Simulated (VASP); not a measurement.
# KNaCl2 (CuAu-ordered zincblende type (invented)) (P-4m2) in VASP: a series of runs

Runs on KNaCl2 (CuAu-ordered zincblende type (invented)). Level: PBE. Tasks: single point, relaxation of the atoms.

All numbers are computed with VASP 6.6.1; they aren't measurements. Logs are shortened: lines on timing, memory, paths and dates and some standing lists are left out, and cuts for length are marked.

### Step 1. The cell of the first run

The structure is tetragonal, space group P-4m2 (No. 115). Conventional cell: a = 4.733 Å, b = 4.733 Å, c = 6.660 Å, α = 90.00°, β = 90.00°, γ = 90.00°. Na (site symmetry -4m2) has 4 Cl at 2.76 Å within 3.6 Å. Within 4.0 Å of K (site symmetry -4m2) lie 4 Cl at 3.04 Å. Within 3.6 Å of Cl (site symmetry 2mm) lie 2 Na at 2.76 Å and 2 K at 3.04 Å.

### Step 2. Single point, PBE (strain hydro of +0.005, then relaxed in part)

Contents of INCAR:

```
PREC = Accurate
ENCUT = 520
EDIFF = 1E-7
ISMEAR = 0
SIGMA = 0.01
LREAL = False
LASPH = True
NELM = 60
ALGO = Normal
ISIF = 2
LWAVE = False
LCHARG = False
GGA = PE
NBANDS = 23
```

Contents of KPOINTS:

```
Automatic mesh
0
Gamma
  4 4 4
```

Contents of POSCAR:

```
KNaCl2
1.0
    4.7329625142      0.0000000000      0.0000000000
    0.0000000000      4.7329625142      0.0000000000
    0.0000000000      0.0000000000      6.6598875561
Na K Cl
1 1 2
Direct
    0.0000000000      0.0000000000      0.0000000000
    0.5000000000      0.5000000000      0.5000000000
    0.0000000000      0.5000000000      0.2127805773
    0.5000000000      0.0000000000      0.7872194227
```

Potentials or basis: VASP PAW PBE potentials, release 64 (Na_pv, K_sv, Cl).

Command:

```
> cat potpaw_PBE.64/Na_pv/POTCAR potpaw_PBE.64/K_sv/POTCAR potpaw_PBE.64/Cl/POTCAR > POTCAR
> mpirun -np 1 vasp_std > vasp.out
```

OUTCAR:

```text
PREC = Accurate
   ENCUT = 520
   EDIFF = 1E-7
   ISMEAR = 0
   LREAL = False
   LASPH = True
   NELM = 60
   ISIF = 2
   GGA = PE

 ion  position               nearest neighbor table
   1  0.000  0.000  0.000-
   2  0.500  0.500  0.500-   3 3.04   4 3.04   4 3.04   3 3.04
   3  0.000  0.500  0.213-   2 3.04   2 3.04
   4  0.500  0.000  0.787-   2 3.04   2 3.04

  LATTYP: Found a simple tetragonal cell.
 ALAT       =     4.7329625142
 C/A-ratio  =     1.4071287351

  Lattice vectors:

 A1 = (   4.7329625142,   0.0000000000,   0.0000000000)
 A2 = (   0.0000000000,   4.7329625142,   0.0000000000)
 A3 = (   0.0000000000,   0.0000000000,   6.6598875561)

Analysis of symmetry for initial positions (statically):
=====================================================================
 Subroutine PRICEL returns:
 Original cell was already a primitive cell.

 Routine SETGRP: Setting up the symmetry group for a
 simple tetragonal supercell.

 Subroutine GETGRP returns: Found  8 space group operations
 (whereof  8 operations were pure point group operations)
 out of a pool of 16 trial point group operations.

The static configuration has the point symmetry D_2d.

Analysis of symmetry for dynamics (positions and initial velocities):
=====================================================================
 Subroutine PRICEL returns:
 Original cell was already a primitive cell.

 Routine SETGRP: Setting up the symmetry group for a
 simple tetragonal supercell.

 Subroutine GETGRP returns: Found  8 space group operations
 (whereof  8 operations were pure point group operations)
 out of a pool of 16 trial point group operations.

The dynamic configuration has the point symmetry D_2d.

 Subroutine INISYM returns: Found  8 space group operations
 (whereof  8 operations are pure point group operations),
 and found     1 'primitive' translations

----------------------------------------------------------------------------------------

                                     Primitive cell

  volume of cell :     149.1877

  direct lattice vectors                    reciprocal lattice vectors
     4.732962514  0.000000000  0.000000000     0.211284158  0.000000000  0.000000000
     0.000000000  4.732962514  0.000000000     0.000000000  0.211284158  0.000000000
     0.000000000  0.000000000  6.659887556     0.000000000  0.000000000  0.150152685

  length of vectors
     4.732962514  4.732962514  6.659887556     0.211284158  0.211284158  0.150152685

  position of ions in fractional coordinates (direct lattice)
     0.000000000  0.000000000  0.000000000
     0.500000000  0.500000000  0.500000000
     0.000000000  0.500000000  0.212780577
     0.500000000  0.000000000  0.787219423

  ion indices of the primitive-cell ions
   primitive index   ion index
                 1           1
                 2           2
                 3           3
                 4           4

----------------------------------------------------------------------------------------

 KPOINTS: Automatic mesh

Automatic generation of k-mesh.
 Grid dimensions read from file:
 generate k-points for:    4    4    4

 Generating k-lattice:

  Cartesian coordinates                     Fractional coordinates (reciprocal lattice)
     0.052821040  0.000000000  0.000000000     0.250000000  0.000000000  0.000000000
     0.000000000  0.052821040  0.000000000     0.000000000  0.250000000  0.000000000
     0.000000000  0.000000000  0.037538171     0.000000000  0.000000000  0.250000000

  Length of vectors
     0.052821040  0.052821040  0.037538171

  Shift w.r.t. Gamma in fractional coordinates (k-lattice)
     0.000000000  0.000000000  0.000000000

 Subroutine IBZKPT returns following result:
 ===========================================

 Found     18 irreducible k-points:

 Following reciprocal coordinates:
            Coordinates               Weight
  0.000000  0.000000  0.000000      1.000000
  0.250000  0.000000  0.000000      4.000000
  0.500000  0.000000  0.000000      2.000000
  0.250000  0.250000  0.000000      4.000000
  0.500000  0.250000  0.000000      4.000000
  0.500000  0.500000  0.000000      1.000000
[... 10 lines left out ...]
  0.500000  0.250000  0.500000      4.000000
  0.500000  0.500000  0.500000      1.000000
   k-points           NKPTS =     18   k-points in BZ     NKDIM =     18   number of bands    NBANDS=     23
   number of dos      NEDOS =    301   number of ions     NIONS =      4
   total plane-waves  NPLWV =  64800
   dimension x,y,z NGX =    36 NGY =   36 NGZ =   50
   dimension x,y,z NGXF=    72 NGYF=   72 NGZF=  100
   ions per type =               1   1   2
   NGX,Y,Z   is equivalent  to a cutoff of  12.65, 12.65, 12.48 a.u.
   NGXF,Y,Z  is equivalent  to a cutoff of  25.29, 25.29, 24.96 a.u.
 SYSTEM =  unknown system
   PREC   = accura    normal or accurate (medium, high low for compatibility)
   ISTART =      0    job   : 0-new  1-cont  2-samecut
   ICHARG =      2    charge: 1-file 2-atom 10-const
   ISPIN  =      1    spin polarized calculation?
   LNONCOLLINEAR =      F non collinear calculations
   LSORBIT =      F    spin-orbit coupling
   LASPH  =      T    aspherical Exc in radial PAW
   ENCUT  =  520.0 eV  38.22 Ry    6.18 a.u.   8.80  8.80 12.38*2*pi/ulx,y,z
   NELM   =     60;   NELMIN=  2; NELMDL= -5     # of ELM steps
   EDIFF  = 0.1E-06   stopping-criterion for ELM
   LREAL  =      F    real-space projection
   EDIFFG = 0.1E-05   stopping-criterion for IOM
   NSW    =      0    number of steps for IOM
   IBRION =     -1    ionic relax: 0-MD 1-quasi-New 2-CG
   NFREE  =      0    steps in history (QN), initial steepest desc. (CG)
   ISIF   =      2    stress and relaxation
   ISYM   =      2    0-nonsym 1-usesym 2-fastsym
   POTIM  = 0.5000    time-step for ionic-motion
   TEBEG  =    0.0;   TEEND  =   0.0 temperature during run
   PSTRESS=    0.0 pullay stress
   NELECT =      30.0000    total number of electrons
   NUPDOWN=      -1.0000    fix difference up-down
   EMIN   =  10.00;   EMAX   =-10.00  energy-range for DOS
   EFERMI =   0.00;   METHOD = LEGACY
   ISMEAR =     0;   SIGMA  =   0.01  broadening in eV -4-tet -1-fermi 0-gaus
   EFERMI_NEDOS =   21; number of points for ismear=-14 and -15
   IALGO  =     38    algorithm
   IMIX   =      4    mixing-type and parameters
     AMIX     =   0.40;   BMIX     =  1.00
     AMIX_MAG =   1.60;   BMIX_MAG =  1.00
  volume/ion in A,a.u.               =      37.30       251.69
  Fermi-wavevector in a.u.,A,eV,Ry     =   0.959115  1.812465 12.516034  0.919903
  Thomas-Fermi vector in A             =   2.088283
   LORBIT       =      0    0 simple, 1 ext, 2 COOP (PROOUT), +10 PAW based schemes
   GGA     = PE    functional components
   LHFCALC =     F    Hartree Fock is set to
   AEXX    =    0.0000 exact exchange contribution
   IVDW    =     0    specifies the selected vdW correction
   LEPSILON=     F    determine dielectric tensor
   LRPA    =     F    only Hartree local field effects (RPA)
 non-spin polarized calculation
 Gauss-broadening in eV      SIGMA  =   0.01
  energy-cutoff  :      520.00
  volume of cell :      149.19
 maximum number of plane-waves:      4088
 NGX is ok and might be reduce to    36
   NGX = 17   NGY = 17   NGZ = 25

 number of electron      29.9999991 magnetization

 Free energy of the ion-electron system (eV)
  ---------------------------------------------------
  ext. energy  EPLUGINS =         0.00000000
  ---------------------------------------------------
  free energy    TOTEN  =       -13.21855469 eV

  energy without entropy =      -13.21855469  energy(sigma->0) =      -13.21855469

 E-fermi :  -2.8062     XC(G=0):  -6.3374

 val. band max:       -2.8687649982   @ k =   0.5000   0.5000   0.0000
 cond. band min:       1.7480672027   @ k =   0.0000   0.0000   0.0000
 fundamental gap:      4.6168322008
 Fermi energy:        -2.8061996143

 k-point     1 :       0.0000    0.0000    0.0000
  band No.  band energies     occupation
      1     -30.2543      2.00000
      2     -23.8146      2.00000
      3     -23.7852      2.00000
      4     -23.7852      2.00000
      5     -14.8904      2.00000
      6     -14.8294      2.00000
[... 15 lines left out ...]
     22       7.4223      0.00000
     23       7.4236      0.00000

 k-point     2 :       0.2500    0.0000    0.0000
  band No.  band energies     occupation
      1     -30.2535      2.00000
      2     -23.8143      2.00000
      3     -23.7872      2.00000
      4     -23.7852      2.00000
      5     -14.8898      2.00000
      6     -14.8380      2.00000
[... 15 lines left out ...]
     22       7.1070      0.00000
     23       7.5928      0.00000

 k-point     3 :       0.5000    0.0000    0.0000
  band No.  band energies     occupation
      1     -30.2527      2.00000
      2     -23.8138      2.00000
      3     -23.7891      2.00000
      4     -23.7851      2.00000
      5     -14.9002      2.00000
      6     -14.8358      2.00000
[... 15 lines left out ...]
     22       6.6543      0.00000
     23       6.9963      0.00000

 k-point     4 :       0.2500    0.2500    0.0000
  band No.  band energies     occupation
      1     -30.2527      2.00000
      2     -23.8139      2.00000
      3     -23.7871      2.00000
      4     -23.7871      2.00000
      5     -14.8813      2.00000
      6     -14.8538      2.00000
[... 15 lines left out ...]
     22       7.1965      0.00000
     23       7.6298      0.00000

 k-point     5 :       0.5000    0.2500    0.0000
  band No.  band energies     occupation
      1     -30.2519      2.00000
      2     -23.8135      2.00000
      3     -23.7890      2.00000
      4     -23.7870      2.00000
      5     -14.8877      2.00000
      6     -14.8551      2.00000
[... 278 lines left out ...]
 k-point    16 :       0.2500    0.2500    0.5000
  band No.  band energies     occupation
      1     -30.2527      2.00000
      2     -23.8139      2.00000
      3     -23.7871      2.00000
      4     -23.7871      2.00000
      5     -14.9192      2.00000
      6     -14.8134      2.00000
[... 15 lines left out ...]
     22       6.5507      0.00000
     23       6.9988      0.00000

 k-point    17 :       0.5000    0.2500    0.5000
  band No.  band energies     occupation
      1     -30.2519      2.00000
      2     -23.8135      2.00000
      3     -23.7890      2.00000
      4     -23.7870      2.00000
      5     -14.8858      2.00000
      6     -14.8556      2.00000
[... 15 lines left out ...]
     22       6.9282      0.00000
     23       7.5712      0.00000

 k-point    18 :       0.5000    0.5000    0.5000
  band No.  band energies     occupation
      1     -30.2511      2.00000
      2     -23.8131      2.00000
      3     -23.7890      2.00000
      4     -23.7890      2.00000
      5     -14.8736      2.00000
      6     -14.8736      2.00000
[... 15 lines left out ...]
     22       7.0856      0.00000
     23       7.0856      0.00000

------------------------ aborting loop because EDIFF is reached ----------------------------------------

  FORCE on cell =-STRESS in cart. coord.  units (eV):
  Direction    XX          YY          ZZ          XY          YZ          ZX
  --------------------------------------------------------------------------------------
  -------------------------------------------------------------------------------------
  Total       -0.1889273     -0.1889273     -0.1818060      0.0000000      0.0000000     -0.0000000
  in kB       -2.0289545     -2.0289545     -1.9524763      0.0000000      0.0000000     -0.0000000
  external PRESSURE =      -2.0034618 kB  Pullay stress =       0.0000000 kB

 VOLUME and BASIS-vectors are now :
 -----------------------------------------------------------------------------
  energy-cutoff  :      520.00
  volume of cell :      149.19
      direct lattice vectors                 reciprocal lattice vectors
     4.732962514  0.000000000  0.000000000     0.211284158  0.000000000  0.000000000
     0.000000000  4.732962514  0.000000000     0.000000000  0.211284158  0.000000000
     0.000000000  0.000000000  6.659887556     0.000000000  0.000000000  0.150152685

 POSITION                                       TOTAL-FORCE (eV/Angst)
 -----------------------------------------------------------------------------------
      0.00000      0.00000      0.00000        -0.000000      0.000000      0.000000
      2.36648      2.36648      3.32994        -0.000000     -0.000000      0.000000
      0.00000      2.36648      1.41709         0.000000      0.000000     -0.004195
      2.36648      0.00000      5.24279        -0.000000      0.000000      0.004195
 -----------------------------------------------------------------------------------
    total drift:                               -0.000000      0.000000      0.000000

  FREE ENERGIE OF THE ION-ELECTRON SYSTEM (eV)
  ---------------------------------------------------
  free  energy   TOTEN  =       -13.2185546888 eV

  energy  without entropy=      -13.2185546888  energy(sigma->0) =      -13.21855469
```

It took 44 s on 1 thread of AMD EPYC 7R13 (Zen 3), shared host; peak memory 0.23 GiB.

What came out:

| Property | Result |
| --- | --- |
| Free energy | -13.2186 eV |
| Pressure | -0.2 GPa |
| Largest force | 0.004 eV/Å |
| Band gap on the k mesh | 4.62 eV (least direct gap 4.66 eV) |

Forces on the atoms (eV/Å):
```
Na   0.000  0.000  0.000
K    0.000  0.000  0.000
Cl   0.000  0.000 -0.004
Cl   0.000  0.000  0.004
```

Caveat: the cell differs from its parent crystal (strain hydro of +0.005, then relaxed in part). A k mesh can miss the band edges.

### Step 3. Relaxation of the atoms, PBE (strain hydro of +0.005)

Contents of INCAR:

```
SYSTEM = KNaCl2
PREC     = Accurate       ! precision mode
ENCUT    = 520            ! plane-wave cutoff, eV
EDIFF    = 1E-6           ! SCF threshold, eV
ISMEAR   = 0              ! smearing method
SIGMA    = 0.01           ! smearing width, eV
LREAL    = .FALSE.        ! projectors in reciprocal space
LASPH    = .TRUE.         ! aspherical terms in the spheres
NELM     = 80             ! most SCF steps
ALGO     = Normal         ! electronic algorithm
ISIF     = 2              ! what is computed and relaxed
LWAVE    = .FALSE.        ! write WAVECAR
LCHARG   = .FALSE.        ! write CHGCAR
GGA      = PE             ! functional
IBRION   = 2              ! ionic algorithm
NSW      = 50             ! ionic steps
EDIFFG   = -0.002         ! ionic threshold
```

Contents of KPOINTS:

```
regular mesh
0
G
  4 4 4
  0 0 0
```

POSCAR, as its differences from that of step 2:

```diff
@@ -10,3 +10,3 @@
     0.5000000000      0.5000000000      0.5000000000
-    0.0000000000      0.5000000000      0.2127805773
-    0.5000000000      0.0000000000      0.7872194227
+    0.0000000000      0.5000000000      0.2125196545
+    0.5000000000      0.0000000000      0.7874803455
```

Potentials or basis: VASP PAW PBE potentials, release 64 (Na_pv, K_sv, Cl).

Command:

```
> cat potpaw_PBE.64/Na_pv/POTCAR potpaw_PBE.64/K_sv/POTCAR potpaw_PBE.64/Cl/POTCAR > POTCAR
> mpirun -np 1 vasp_std > vasp.out
```

Run time: 38 s. Hardware: 1 thread of AMD EPYC 7R13 (Zen 3), shared host; peak memory 0.22 GiB.

It converged, with:

```yaml
Free_energy: -13.2186 eV
Pressure_after_relaxing: -0.2 GPa
Band_gap_on_the_k_mesh: 4.62 eV (least direct gap 4.66 eV)
```

Final structure:
```
CELL_PARAMETERS angstrom
4.73296 0.00000 0.00000
0.00000 4.73296 0.00000
0.00000 0.00000 6.65989
ATOMIC_POSITIONS crystal
Na 0.00000 0.00000 0.00000
K 0.50000 0.50000 0.50000
Cl 0.00000 0.50000 0.21252
Cl 0.50000 0.00000 0.78748
```

Levels at points of the mesh, in eV from the valence-band top:
| k point | band 13 | band 14 | band 15 | band 16 | band 17 | band 18 |
| --- | --- | --- | --- | --- | --- | --- |
| (0.00, 0.00, 0.00) | -0.09 | -0.05 | -0.05 | 4.62 | 6.65 | 7.95 |
| (0.50, 0.00, 0.00) | -0.21 | -0.19 | -0.04 | 6.69 | 6.86 | 8.12 |
| (0.50, 0.50, 0.00) | -0.21 | -0.21 | 0.00 | 6.82 | 6.82 | 7.41 |
| (0.00, 0.00, 0.50) | -0.32 | -0.02 | -0.02 | 5.82 | 5.98 | 8.12 |
| (0.50, 0.00, 0.50) | -0.13 | -0.05 | -0.03 | 6.83 | 7.53 | 7.63 |
| (0.50, 0.50, 0.50) | -0.23 | -0.22 | -0.22 | 7.16 | 7.16 | 7.45 |

Caveat: the cell differs from its parent crystal (strain hydro of +0.005).
